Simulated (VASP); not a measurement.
Given:

```yaml
crystal:
  lattice:
    - [1.73988, -3.01356, 0.00000]
    - [1.73988, 3.01356, 0.00000]
    - [0.00000, 0.00000, 5.24883]
  atoms:
    - { symbol: Mn, position: [0.00000, 0.00000, 0.50000] }
    - { symbol: Mn, position: [0.00000, 0.00000, 0.00000] }
    - { symbol: As, position: [0.33333, 0.66667, 0.25000] }
    - { symbol: As, position: [0.66667, 0.33333, 0.75000] }
```

Method: LDA (Ceperley-Alder, Perdew-Zunger) with spin-orbit coupling, VASP's LDA PAW potentials (set 64) (plane waves; VASP 6.6.1). Settings: 400 eV cut-off, 9×9×5 Γ-centred mesh, Gaussian smearing of 0.050 eV, potentials Mn_pv As. Starting moments (MAGMOM): 0 0 1.8 0 0 1.8 0 0 -0.1 0 0 -0.1.

Problem. Give the energies of bands 30 to 43 at the high-symmetry points, in eV from the Fermi level.

Solution. 
```csv
band,Γ,M,K,A,L,H
30,-1.13,-2.19,-1.39,-1.86,-1.98,-1.78
31,-0.83,-1.47,-1.30,-1.85,-1.29,-1.48
32,-0.78,-1.27,-1.07,-1.85,-1.29,-1.47
33,-0.74,-1.27,-1.02,-0.42,-1.00,-0.48
34,-0.67,-1.22,-0.93,-0.42,-1.00,-0.44
35,0.74,-0.83,-0.74,-0.41,-0.81,-0.42
36,0.78,-0.59,0.08,-0.41,-0.81,-0.37
37,0.83,0.11,0.16,-0.06,0.34,-0.32
38,0.89,0.16,0.44,-0.06,0.34,-0.32
39,1.03,0.17,0.47,0.75,0.49,-0.16
40,1.16,0.21,0.48,0.75,0.49,-0.16
41,1.23,0.84,0.51,3.17,1.35,0.89
42,2.31,0.91,0.56,3.17,1.35,0.93
43,2.31,1.03,1.60,3.37,2.19,1.10
```

It has no gap at this level: it comes out as a metal or semimetal.

The compound is MnAs in the NiAs type structure. It was relaxed first, which changed the volume by -19 %.
